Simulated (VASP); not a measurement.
This input asks for r2SCAN meta-GGA with D4 dispersion on VASP's PBE PAW potentials (set 64). VASP refuses it as written, so no energy is computed.

Input for VASP

**POSCAR**
```
PbSe
1
    0.0000000000     3.1381150000     3.1381150000
    3.1381150000     0.0000000000     3.1381150000
    3.1381150000     3.1381150000     0.0000000000
Pb Se
1 1
Direct
  0.0000000000   0.0000000000   0.0000000000
  0.5000000000   0.5000000000   0.5000000000
```

KPOINTS:
```
K-points
0
gamma
  9 9 9
0 0 0
```

**INCAR**
```
SYSTEM = PbSe
PREC = Accurate; ENCUT = 300; LREAL = .FALSE.
LASPH = .TRUE.
EDIFF = 1E-6; NELM = 100; ALGO = Normal
LMAXMIX = 4; LMIXTAU = .TRUE.
ISMEAR = 0; SIGMA = 0.05
METAGGA = R2SCAN; IVDW = 13
ISIF = 2
LWAVE = .FALSE.; LCHARG = .FALSE.
```

POTCAR, in this order: Pb_d Se (PBE.64 set). Program: vasp_std.

Output of the run:

File stdout:
```
 POSCAR found type information on POSCAR PbSe
 POSCAR found :  2 types and       2 ions
 Reading from existing POTCAR
 Reading from existing POTCAR

 -----------------------------------------------------------------------------
|                                                                             |
|               ----> ADVICE to this user running VASP <----                  |
|                                                                             |
|     You enforced a specific xc type in the INCAR file but a different       |
|     type was found in the POTCAR file.                                      |
|     I HOPE YOU KNOW WHAT YOU ARE DOING!                                     |
|                                                                             |
 -----------------------------------------------------------------------------

 -----------------------------------------------------------------------------
|                                                                             |
|     EEEEEEE  RRRRRR   RRRRRR   OOOOOOO  RRRRRR      ###     ###     ###     |
|     E        R     R  R     R  O     O  R     R     ###     ###     ###     |
|     E        R     R  R     R  O     O  R     R     ###     ###     ###     |
|     EEEEE    RRRRRR   RRRRRR   O     O  RRRRRR       #       #       #      |
|     E        R   R    R   R    O     O  R   R                               |
|     E        R    R   R    R   O     O  R    R      ###     ###     ###     |
|     EEEEEEE  R     R  R     R  OOOOOOO  R     R     ###     ###     ###     |
|                                                                             |
|     The xc functional is not supported. VDW_S6, VDW_S8, VDW_A1 and          |
|     VDW_A2 have to be defined in INCAR.                                     |
|                                                                             |
|       ---->  I REFUSE TO CONTINUE WITH THIS SICK JOB ... BYE!!! <----       |
|                                                                             |
 -----------------------------------------------------------------------------
```

VASP stops with an error: The xc functional is not supported. VDW_S6, VDW_S8, VDW_A1 and VDW_A2 have to be defined in INCAR. ----> I REFUSE TO CONTINUE WITH THIS SICK JOB ... BYE!!! <----

The structure comes from a computed database's PbSe entry; how it stands against other phases isn't given here. The cell was not relaxed at this level. The run is one of a series of settings (IVDW = 13, LMIXTAU = .TRUE., METAGGA = R2SCAN, POTCAR Pb_d Se (PBE.64 set) against the base run), some of them coarse on purpose.
